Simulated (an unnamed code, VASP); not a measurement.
# Cross-check of InBi (buckled honeycomb sheet of InBi) between VASP and the unnamed code, part 2 of 2

One calculation is typed for both programs; each brings its own data sets. How far apart do they land? Of the first pair: The structure shown is the start of the unnamed-code relaxation below; VASP solves that cell, so the two are compared at the walk's first step.

VASP 6.6.1 and the unnamed code.

So far: The structure; the unnamed code: relaxation, PBE; VASP: single point, PBE, start cell, pair 1.

## Step 3: VASP: single point, PBE, start cell, pair 1 (continued)

Level of this step: VASP Kohn-Sham DFT of a periodic cell, PBE, VASP PAW PBE potentials, recommended; plane waves and PAW (In_d, Bi_d) (VASP).

Numbers of over 12 decimals in the logs are rounded to 6 here.

Parts of OUTCAR (step 3):

```text
 ion  position               nearest neighbor table
   1  0.333  0.667  0.522-   2 2.90   2 2.90   2 2.90
   2  0.667  0.333  0.478-   1 2.90   1 2.90   1 2.90

----------------------------------------------------------------------------------------

  volume of cell :     284.4374

  direct lattice vectors                    reciprocal lattice vectors
     4.914265000  0.000000000  0.000000000     0.203489230  0.117484547  0.000000000
    -2.457132000  4.255878000  0.000000000     0.000000000  0.234969142  0.000000000
     0.000000000  0.000000000 13.600000000     0.000000000  0.000000000  0.073529412

 Following reciprocal coordinates:
            Coordinates               Weight
  0.000000  0.000000  0.000000      1.000000
  0.250000  0.000000  0.000000      6.000000
  0.500000  0.000000  0.000000      3.000000
  0.250000  0.250000  0.000000      6.000000
   k-points           NKPTS =      4   k-points in BZ     NKDIM =      4   number of bands    NBANDS=     21
   number of dos      NEDOS =    301   number of ions     NIONS =      2
   total plane-waves  NPLWV = 172800
   dimension x,y,z NGX =    40 NGY =   40 NGZ =  108
   dimension x,y,z NGXF=    80 NGYF=   80 NGZF=  216
   ions per type =               1   1
   NGX,Y,Z   is equivalent  to a cutoff of  13.53, 13.53, 13.20 a.u.
   NGXF,Y,Z  is equivalent  to a cutoff of  27.06, 27.06, 26.40 a.u.
 SYSTEM =  unknown system
   PREC   = accura    normal or accurate (medium, high low for compatibility)
   ISTART =      0    job   : 0-new  1-cont  2-samecut
   ICHARG =      2    charge: 1-file 2-atom 10-const
   ISPIN  =      1    spin polarized calculation?
   LNONCOLLINEAR =      F non collinear calculations
   LSORBIT =      F    spin-orbit coupling
   LASPH  =      T    aspherical Exc in radial PAW
   ENCUT  =  520.0 eV  38.22 Ry    6.18 a.u.   9.14  9.14 25.29*2*pi/ulx,y,z
   NELM   =     80;   NELMIN=  2; NELMDL= -5     # of ELM steps
   EDIFF  = 0.1E-06   stopping-criterion for ELM
   LREAL  =      F    real-space projection
   EDIFFG = 0.1E-05   stopping-criterion for IOM
   NSW    =      0    number of steps for IOM
   IBRION =     -1    ionic relax: 0-MD 1-quasi-New 2-CG
   NFREE  =      0    steps in history (QN), initial steepest desc. (CG)
   ISIF   =      2    stress and relaxation
   ISYM   =      2    0-nonsym 1-usesym 2-fastsym
   POTIM  = 0.5000    time-step for ionic-motion
   TEBEG  =    0.0;   TEEND  =   0.0 temperature during run
   PSTRESS=    0.0 pullay stress
   NELECT =      28.0000    total number of electrons
   NUPDOWN=      -1.0000    fix difference up-down
   EMIN   =  10.00;   EMAX   =-10.00  energy-range for DOS
   EFERMI =   0.00;   METHOD = LEGACY
   ISMEAR =    -1;   SIGMA  =   0.05  broadening in eV -4-tet -1-fermi 0-gaus
   EFERMI_NEDOS =   21; number of points for ismear=-14 and -15
   IALGO  =     38    algorithm
   IMIX   =      4    mixing-type and parameters
     AMIX     =   0.40;   BMIX     =  1.00
     AMIX_MAG =   1.60;   BMIX_MAG =  1.00
  volume/ion in A,a.u.               =     142.22       959.74
  Fermi-wavevector in a.u.,A,eV,Ry     =   0.755902  1.428447  7.774196  0.571387
  Thomas-Fermi vector in A             =   1.853901
   LORBIT       =      0    0 simple, 1 ext, 2 COOP (PROOUT), +10 PAW based schemes
   GGA     = PE    functional components
   LHFCALC =     F    Hartree Fock is set to
   AEXX    =    0.0000 exact exchange contribution
   IVDW    =     0    specifies the selected vdW correction
   LEPSILON=     F    determine dielectric tensor
   LRPA    =     F    only Hartree local field effects (RPA)
 non-spin polarized calculation
[...]
NGX is ok and might be reduce to    40
   NGX = 19   NGY = 19   NGZ = 51

 number of electron      27.9999998 magnetization

 Free energy of the ion-electron system (eV)
  ---------------------------------------------------
  PAW double counting   =      3515.93573587    -3479.10068829
  entropy T*S    EENTRO =        -0.01906316
  ext. energy  EPLUGINS =         0.00000000
  ---------------------------------------------------
  free energy    TOTEN  =        -5.67594750 eV

  energy without entropy =       -5.65688434  energy(sigma->0) =       -5.66641592

 E-fermi :  -2.4269

 val. band max:       -2.4905016566   @ k =   0.0000   0.0000   0.0000
 cond. band min:      -1.0898988927   @ k =   0.5000   0.0000   0.0000
 fundamental gap:      1.4006027640
 Fermi energy:        -2.4269151927

 k-point     1 :       0.0000    0.0000    0.0000
  band No.  band energies     occupation
      1     -24.2386      2.00000
      2     -24.2386      2.00000
      3     -24.1655      2.00000
      4     -24.1649      2.00000
      5     -24.1649      2.00000
      6     -16.6220      2.00000
      7     -16.5458      2.00000
      8     -16.5458      2.00000
      9     -16.4985      2.00000
     10     -16.4985      2.00000
     11     -12.7291      2.00000
     12      -4.8635      2.00000
     13      -2.6271      1.96418
     14      -2.4905      1.56208
     15      -2.4905      1.56208
     16       0.8312      0.00000
     17       1.5693      0.00000
     18       1.5693      0.00000
     19       2.2131      0.00000
     20       2.6874      0.00000
     21       3.4065      0.00000

 k-point     2 :       0.2500    0.0000    0.0000
  band No.  band energies     occupation
      1     -24.2403      2.00000
      2     -24.2380      2.00000
      3     -24.1655      2.00000
      4     -24.1647      2.00000
      5     -24.1642      2.00000
      6     -16.6119      2.00000
      7     -16.5555      2.00000
      8     -16.5445      2.00000
      9     -16.5044      2.00000
     10     -16.4878      2.00000
     11     -12.4601      2.00000
     12      -6.1744      2.00000
     13      -3.1908      2.00000
     14      -3.0928      2.00000
     15      -0.9275      0.00000
     16       0.5493      0.00000
     17       1.7264      0.00000
     18       2.5033      0.00000
     19       2.9433      0.00000
     20       3.0672      0.00000
     21       3.7169      0.00000

 k-point     3 :       0.5000    0.0000    0.0000
  band No.  band energies     occupation
      1     -24.2420      2.00000
      2     -24.2374      2.00000
      3     -24.1658      2.00000
      4     -24.1645      2.00000
      5     -24.1632      2.00000
      6     -16.6006      2.00000
      7     -16.5661      2.00000
      8     -16.5438      2.00000
      9     -16.5106      2.00000
     10     -16.4765      2.00000
     11     -12.1261      2.00000
     12      -7.2659      2.00000
     13      -3.5317      2.00000
     14      -2.6677      1.98393
     15      -1.0899      0.00000
     16      -0.2971      0.00000
     17       2.9685      0.00000
     18       3.4728      0.00000
     19       3.8671      0.00000
     20       4.1019      0.00000
     21       4.5728      0.00000

------------------------ aborting loop because EDIFF is reached ----------------------------------------

  FORCE on cell =-STRESS in cart. coord.  units (eV):
  Direction    XX          YY          ZZ          XY          YZ          ZX
  --------------------------------------------------------------------------------------
  augment   291.28107   291.28102   292.26918     0.00002    -0.00000     0.00000
  -------------------------------------------------------------------------------------
  Total        0.0541641      0.0541641      0.1271989      0.0000000     -0.0000000     -0.0000000
  in kB        0.3050954      0.3050954      0.7164853      0.0000000     -0.0000000     -0.0000000
  external PRESSURE =       0.4422254 kB  Pullay stress =       0.0000000 kB

 VOLUME and BASIS-vectors are now :
 -----------------------------------------------------------------------------
  energy-cutoff  :      520.00
  volume of cell :      284.44
      direct lattice vectors                 reciprocal lattice vectors
     4.914265000  0.000000000  0.000000000     0.203489230  0.117484547  0.000000000
    -2.457132000  4.255878000  0.000000000     0.000000000  0.234969142  0.000000000
     0.000000000  0.000000000 13.600000000     0.000000000  0.000000000  0.073529412

 POSITION                                       TOTAL-FORCE (eV/Angst)
 -----------------------------------------------------------------------------------
      0.00000      2.83725      7.10000        -0.000000      0.000000      0.260108
      2.45713      1.41863      6.50000         0.000000      0.000000     -0.260108
 -----------------------------------------------------------------------------------
    total drift:                               -0.000016      0.000007     -0.000689

  FREE ENERGIE OF THE ION-ELECTRON SYSTEM (eV)
  ---------------------------------------------------
  free  energy   TOTEN  =        -5.6759475023 eV

  energy  without entropy=       -5.6568843384  energy(sigma->0) =       -5.66641592

[... 1 further part left out ...]
```

## Step 4: Differences

Known differences besides the potentials themselves: the cutoff is 420 eV in the unnamed code and 520 eV in VASP. Total energies have different zeros and are not compared.

Forces (eV/Å; atoms numbered as in POSCAR):

| atom | unnamed code x, y, z | VASP x, y, z |
| --- | --- | --- |
| In1 | 0.000, 0.000, 0.262 | 0.000, 0.000, 0.260 |
| Bi2 | 0.000, 0.000, -0.262 | 0.000, 0.000, -0.260 |

The forces differ by 1.1 meV/Å r.m.s., which is 0.7 % of the r.m.s. force of 0.150 eV/Å (both taken over all components). Where the cell holds vacuum, a pressure given here is an average over it and none of the material.

## Step 5: unnamed code: relaxation, PBE

This run makes the geometry at which the two programs are then compared.

The structure compared here is the end of the unnamed-code relaxation.

This is the run of step 2 again, met here at its other cell.

## Step 6: VASP: single point, PBE, cell relaxed in part, pair 2

The same cell, functional, mesh and smearing now go to VASP, with its own data sets.

File INCAR:

```
ALGO = Normal
EDIFF = 1E-7
ENCUT = 520
GGA = PE
ISIF = 2
ISMEAR = -1
LASPH = T
LCHARG = F
LREAL = F
LWAVE = F
NBANDS = 21
NELM = 60
PREC = Accurate
SIGMA = 0.05
```

File POSCAR:

```
InBi
1.0
    4.8435259350     -0.0000002845      0.0000000000
   -2.4217627211      4.1946166458      0.0000000000
    0.0000000000      0.0000000000     13.6000000000
In Bi
1 1
Direct
    0.3333333333      0.6666666667      0.5307574926
    0.6666666667      0.3333333333      0.4692425074
```

File KPOINTS:

```
k-points
0
Gamma
  4 4 1
```

The projector-augmented-wave data sets are In_d and Bi_d (PBE family, release 64).

Launch:

```sh
> mpirun -np 1 vasp_std > vasp.out
```

The program printed:

```text
[... set-up lines as in an earlier step ...]
 entering main loop
N       E                     dE             d eps       ncg     rms          rms(c)
DAV:   1     0.229334263917E+03    0.22933E+03   -0.12314E+04   168   0.107E+03
DAV:   2     0.130219203340E+02   -0.21631E+03   -0.21344E+03   188   0.303E+02
DAV:   3    -0.529303703742E+01   -0.18315E+02   -0.18277E+02   206   0.119E+02
DAV:   4    -0.584423608876E+01   -0.55120E+00   -0.55110E+00   204   0.247E+01
[...]
DAV:  19    -0.571804803421E+01   -0.42773E-06   -0.25212E-08   164   0.657E-04    0.118E-04
DAV:  20    -0.571804819837E+01   -0.16416E-06   -0.66537E-09   154   0.392E-04    0.748E-05
DAV:  21    -0.571804825089E+01   -0.52518E-07   -0.84508E-10   140   0.167E-04
   1 F= -.57180483E+01 E0= -.57132368E+01  d E =-.962282E-02
```

Hardware: 1 MPI rank of an x86-64 processor (model not recorded), shared host.

Parts of OUTCAR (step 6):

```text
 POSITION                                       TOTAL-FORCE (eV/Angst)
 -----------------------------------------------------------------------------------
      0.00000      2.79641      7.21830        -0.000000      0.000000      0.008851
      2.42176      1.39821      6.38170         0.000000      0.000000     -0.008851
 -----------------------------------------------------------------------------------
    total drift:                               -0.000000      0.000000     -0.000067

  FREE ENERGIE OF THE ION-ELECTRON SYSTEM (eV)
  ---------------------------------------------------
  free  energy   TOTEN  =        -5.7180482509 eV

  energy  without entropy=       -5.7084254301  energy(sigma->0) =       -5.71323684

[... 1 further part left out ...]
[key lines of the parts left out:]
E-fermi :  -1.9940
```

## Step 7: Comparison

What differs besides the data sets and the points named for the pairs above, as far as they apply: the unnamed code's pressure holds a Pulay correction, VASP's none. Total energies have different zeros and are not compared.

Both answers:

| quantity | unnamed code | VASP | difference |
| --- | --- | --- | --- |
| pressure (GPa) | -0.02 | -0.03 | +0.01 |
| gap on the k mesh (eV) | 0.121 | 0.115 | +0.006 |

A gap on the mesh is an upper bound, since the band edges may lie between its points; neither run holds spin-orbit coupling, which can move the band edges of a compound of Bi. Where the cell holds vacuum, a pressure given here is an average over it and none of the material.

## Step 8: What came out

- r.m.s. force difference (single point, PBE, start cell, pair 1): 1.1 meV/Å
- difference in gap on the k mesh (single point, PBE, cell relaxed in part, pair 2): 0.0058 eV

**Reading.** The r.m.s. force difference is 1.1 meV/Å (single point, PBE, start cell, pair 1), within the 12 meV/Å picked in this series as the mark of a large difference. Such differences can come from data sets, numerical settings and the points named under the comparisons, not from the functional's error against experiment.

[Lines on the potential files, build, host, timing and source positions are cut from VASP's logs without a mark.]

[Logs are printed without paths, hosts, clocks, repeated set-up lines and the standing remarks that a program may print on its own settings, such as how far it seeks lower states.]

[Hosts, paths, dates, database ids (printed as entryN), source tags and the programs' standing remarks are cut or masked in the printed files.]

[VASP runs that did not converge can be left out without a line of their own.]
